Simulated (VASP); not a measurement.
## A VASP 6.6.1 single-point calculation on Ge

INCAR

```
NELM = 88
EDIFF = 1E-7
LREAL = .FALSE.
NSW = 0
LCHARG = .FALSE.
BMIX = 0.0001
NBANDS = 21
ISIF = 2
AMIX = 2
ISMEAR = -1
LWAVE = .FALSE.
SIGMA = 0.02
IBRION = -1
GGA = PE
ENCUT = 520
PREC = Accurate
LASPH = .TRUE.
IMIX = 1
```

KPOINTS

```
KPOINTS created by Atomic Simulation Environment
0
Gamma
8 8 8
0 0 0
```

POSCAR

```
Ge
 1.0000000000000000
    -0.0130500932000000    2.8380077864000000    2.8380077864000000
     2.8380077864000000   -0.0130500932000000    2.8380077864000000
     2.8380077864000000    2.8380077864000000   -0.0130500932000000
 Ge
   2
Cartesian
 -0.0016049250194077 -0.0016049250194077 -0.0016049250194077
  1.4173462949194080  1.4173462949194080  1.4173462949194078
```

The recommended PBE PAW datasets give the neutral cell 28 valence electrons.

Command

```
mpirun -np 1 vasp_std
```

OSZICAR

```
N       E                     dE             d eps       ncg     rms          rms(c)
DAV:   1     0.189912968625E+03    0.18991E+03   -0.14499E+04  3044   0.360E+03
DAV:   2     0.188251645116E+02   -0.17109E+03   -0.16579E+03  2730   0.628E+02
DAV:   3    -0.816882807407E+01   -0.26994E+02   -0.26798E+02  3125   0.143E+02
DAV:   4    -0.908041090553E+01   -0.91158E+00   -0.91108E+00  3045   0.307E+01
DAV:   5    -0.909566280910E+01   -0.15252E-01   -0.15251E-01  3138   0.441E+00    0.313E+00
DAV:   6    -0.919482196454E+01   -0.99159E-01   -0.66604E-01  3018   0.767E+00    0.363E+00
DAV:   7    -0.931221244599E+01   -0.11739E+00   -0.11341E+00  3558   0.119E+01    0.435E+00
DAV:   8    -0.965846767526E+01   -0.34626E+00   -0.22369E+00  3326   0.183E+01    0.548E+00
DAV:   9    -0.102015387583E+02   -0.54307E+00   -0.47618E+00  3615   0.301E+01    0.719E+00
DAV:  10    -0.116392089186E+02   -0.14377E+01   -0.12058E+01  3635   0.629E+01    0.997E+00
DAV:  11    -0.156811187814E+02   -0.40419E+01   -0.40341E+01  3688   0.110E+02    0.153E+01
DAV:  12    -0.460668482768E+02   -0.30386E+02   -0.22600E+02  3266   0.402E+02    0.253E+01
DAV:  13    -0.256165911202E+03   -0.21010E+03   -0.16479E+03  3300   0.413E+02    0.108E+02
DAV:  14    -0.487665634926E+04   -0.46205E+04   -0.28178E+04  3220   0.125E+04    0.691E+02
DAV:  15    -0.143493409339E+05   -0.94727E+04   -0.89916E+04  3954   0.187E+03    0.132E+03
DAV:  16    -0.392144328240E+05   -0.24865E+05   -0.22696E+05  3964   0.468E+03    0.284E+03
```

Standard output (part)

```
POSCAR found type information on POSCAR Ge
 POSCAR found :  1 types and       2 ions
 LDA part: xc-table for (Slater+PW92), standard interpolation
 POSCAR, INCAR and KPOINTS ok, starting setup
 WAVECAR not read
 entering main loop
|     EEEEEEE  RRRRRR   RRRRRR   OOOOOOO  RRRRRR      ###     ###     ###     |
|     E        R     R  R     R  O     O  R     R     ###     ###     ###     |
|     E        R     R  R     R  O     O  R     R     ###     ###     ###     |
|     EEEEE    RRRRRR   RRRRRR   O     O  RRRRRR       #       #       #      |
|     E        R    R   R    R   O     O  R    R      ###     ###     ###     |
|     EEEEEEE  R     R  R     R  OOOOOOO  R     R     ###     ###     ###     |
|     ERROR FEXCP: supplied Exchange-correletion table                        |
|      is too small, maximal index : 4834                                     |
|       ---->  I REFUSE TO CONTINUE WITH THIS SICK JOB ... BYE!!! <----       |
```

VASP stopped with an error.

The fault: mixing far too strong.

The run took about 75 s on one core of a shared host (Intel Xeon Platinum 8488C) and held 0.19 GiB at most.
